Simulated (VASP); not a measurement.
```
ZrO2
1.0
    3.61926     0.00000     0.00000
    0.00000     5.11841     0.00000
    0.00000     0.00000    25.94151
Zr O
6 12
Direct
  0.00000   0.00000   0.32560
  0.50000   0.50000   0.39536
  0.00000   0.00000   0.46512
  0.50000   0.50000   0.53488
  0.00000   0.00000   0.60464
  0.50000   0.50000   0.67439
  0.50000   0.25000   0.32560
  0.00000   0.25000   0.39536
  0.00000   0.75000   0.39536
  0.50000   0.75000   0.32560
  0.50000   0.25000   0.46512
  0.00000   0.25000   0.53488
  0.00000   0.75000   0.53488
  0.50000   0.75000   0.46512
  0.50000   0.25000   0.60464
  0.00000   0.25000   0.67439
  0.00000   0.75000   0.67439
  0.50000   0.75000   0.60464
```

Level of theory: PBE GGA, VASP's PBE PAW potentials (set 64) (plane waves; VASP). Numerical set-up: PREC = Normal, LREAL = Auto, EDIFF = 1E-5, 450 eV cut-off, 6×4×1 Γ-centred mesh, Gaussian smearing of 0.050 eV, potentials Zr_sv O.

The cell is held fixed, so only the atoms move. The listed pressures carry a Pulay error at this cut-off.

Q: The ions are relaxed. Predict the relaxed structure.

A: 
```
ZrO2
1.0
    3.61926     0.00000     0.00000
    0.00000     5.11841     0.00000
    0.00000     0.00000    25.94151
Zr O
6 12
Cartesian
  0.00000   0.00000   8.68038
  1.80963   2.55920   9.98870
  0.00000   0.00000  12.22124
  1.80963   2.55920  13.72026
  0.00000   0.00000  15.95280
  1.80963   2.55920  17.26113
  1.80963   1.22896   8.38441
  0.00000   1.29777  10.23397
  0.00000   3.82064  10.23397
  1.80963   3.88945   8.38441
  1.80963   1.26966  12.05455
  0.00000   1.28954  13.88695
  0.00000   3.82886  13.88695
  1.80963   3.84875  12.05455
  1.80963   1.26144  15.70753
  0.00000   1.33024  17.55709
  0.00000   3.78817  17.55709
  1.80963   3.85697  15.70753
```

Q: How much energy does the relaxation gain?

A: The energy (σ→0) changes by -94.2 meV/atom, in 24 ionic steps.

```tsv
step	E(σ→0) (eV)	max force (eV/Å)	pressure (GPa)	volume (Å³)
1	-167.1310	4.022	-3.65	480.56
2	-168.2526	2.006	-1.97	480.56
3	-168.2591	1.977	-2.11	480.56
4	-168.6511	1.368	-1.60	480.56
5	-168.6666	1.425	-1.39	480.56
6	-168.8015	0.428	-0.50	480.56
7	-168.8039	0.323	-0.61	480.56
8	-168.8197	0.095	-0.75	480.56
9	-168.8199	0.103	-0.76	480.56
10	-168.8217	0.123	-0.75	480.56
11	-168.8218	0.103	-0.75	480.56
12	-168.8227	0.052	-0.79	480.56
13	-168.8227	0.049	-0.79	480.56
14	-168.8239	0.038	-0.85	480.56
15	-168.8256	0.063	-1.04	480.56
16	-168.8264	0.035	-1.03	480.56
17	-168.8265	0.048	-1.03	480.56
18	-168.8265	0.044	-1.03	480.56
19	-168.8265	0.041	-1.03	480.56
20	-168.8265	0.039	-1.03	480.56
21	-168.8265	0.037	-1.03	480.56
22	-168.8265	0.038	-1.03	480.56
23	-168.8265	0.057	-1.03	480.56
24	-168.8266	0.014	-1.03	480.56
```

The cell is a thin slab with vacuum, built from ZrO2 (fluorite, the high-temperature cubic form, which is unstable at 0 K; the monoclinic form is the stable one): (110) face. In every layer Zr moves out of the plane of its O atoms, alternately up and down, so the whole slab distorts away from fluorite and the energy gain isn't that of the surfaces alone.
